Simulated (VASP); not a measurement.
Level of theory: PBEsol GGA, VASP's PBE PAW potentials (set 64) (plane waves; VASP).

The input files of a VASP run:

POSCAR:
```
Sb
1.0
  3.0676341557   0.0000000000   0.0000000000
  0.0000000000   3.0676341557   0.0000000000
  0.0000000000   0.0000000000   3.0676341557
Sb
1
direct
  0.0000000000   0.0000000000   0.0000000000
```

**INCAR**
```
SYSTEM = Sb
PREC = Accurate; ENCUT = 400; LREAL = .FALSE.
LASPH = .TRUE.; ICHARG = 11
EDIFF = 1E-7; NELM = 100; ALGO = Normal
LMAXMIX = 4
ISMEAR = 0; SIGMA = 0.05
GGA = PS
LWAVE = .FALSE.; LCHARG = .FALSE.; LORBIT = 11
```

### KPOINTS
```
k-points along high-symmetry lines
15
Line-mode
Reciprocal
  0.000000   0.000000   0.000000 ! GAMMA
  0.000000   0.500000   0.000000 ! X

  0.000000   0.500000   0.000000 ! X
  0.500000   0.500000   0.000000 ! M

  0.500000   0.500000   0.000000 ! M
  0.000000   0.000000   0.000000 ! GAMMA

  0.000000   0.000000   0.000000 ! GAMMA
  0.500000   0.500000   0.500000 ! R

  0.500000   0.500000   0.500000 ! R
  0.000000   0.500000   0.000000 ! X

  0.500000   0.500000   0.500000 ! R
  0.500000   0.500000   0.000000 ! M
```

POTCAR, in this order: Sb (PBE.64 set). Program: vasp_std. Read from the step before: CHGCAR.

The run wrote:

### OSZICAR
```
       N       E                     dE             d eps       ncg     rms          rms(c)
DAV:   1     0.701116707399E+01    0.70112E+01   -0.13940E+03  1104   0.420E+02
DAV:   2    -0.376074899908E+01   -0.10772E+02   -0.98962E+01  1512   0.658E+01
DAV:   3    -0.403728665133E+01   -0.27654E+00   -0.27492E+00  1278   0.106E+01
DAV:   4    -0.403884694423E+01   -0.15603E-02   -0.15602E-02  1572   0.100E+00
DAV:   5    -0.403884883798E+01   -0.18937E-05   -0.18935E-05  1356   0.280E-02
DAV:   6    -0.403884885612E+01   -0.18145E-07   -0.18172E-07  1554   0.253E-03
   1 F= -.40388489E+01 E0= -.40384258E+01  d E =-.846024E-03
```

File OUTCAR:
```
 val. band max:        7.3836019314   @ k =   0.3571   0.5000   0.3571

 cond. band min:       7.4003255220   @ k =   0.2857   0.2857   0.2857



 k-point     1 :       0.0000    0.0000    0.0000
  band No.  band energies     occupation
      1      -5.2518      2.00000
      2      10.7500      0.00000
      3      10.7500      0.00000
      4      10.7500      0.00000
      5      14.3899      0.00000
      6      14.3899      0.00000

 k-point     2 :       0.0000    0.0357    0.0000
  band No.  band energies     occupation
      1      -5.2327      2.00000
      2      10.4584      0.00000
      3      10.7692      0.00000
      4      10.7692      0.00000
      5      14.4049      0.00000
      6      14.6052      0.00000

 k-point     3 :       0.0000    0.0714    0.0000
  band No.  band energies     occupation
      1      -5.1752      2.00000
      2       9.7651      0.00000
      3      10.8264      0.00000
      4      10.8264      0.00000
      5      14.4498      0.00000
      6      14.9804      0.00000

 k-point     4 :       0.0000    0.1071    0.0000
  band No.  band energies     occupation
      1      -5.0798      2.00000
      2       8.9066      0.00000
      3      10.9207      0.00000
      4      10.9207      0.00000
      5      14.5245      0.00000
      6      15.2383      0.00000

 k-point     5 :       0.0000    0.1429    0.0000
  band No.  band energies     occupation
      1      -4.9471      2.00000
      2       7.9961      0.00000
      3      11.0503      0.00000
      4      11.0503      0.00000
      5      14.6287      0.00000
      6      15.4244      0.00000

 k-point     6 :       0.0000    0.1786    0.0000
  band No.  band energies     occupation
      1      -4.7781      2.00000
      2       7.0817      2.00000
      3      11.2125      0.00000
      4      11.2125      0.00000
      5      14.7620      0.00000
      6      15.6028      0.00000

...
```

The density is held fixed in this step, so its total energy and stress have no physical meaning. The crystal is a metal: the "val. band max" and "cond. band min" are only the highest filled and lowest empty levels at the sampled k-points, and the space between them is no band gap. The occupations come from filling the k-points of the path alone, so they don't give the true Fermi level, which has to be taken from the self-consistent run on a full mesh. Unless said otherwise, spin-orbit coupling is left out, though it shifts the bands of the heavy elements here.

The structure was generated: Sb was put into the simple-cubic type (Pm-3m), which need not be its known phase. It was relaxed first, which changed the volume by -6 %.
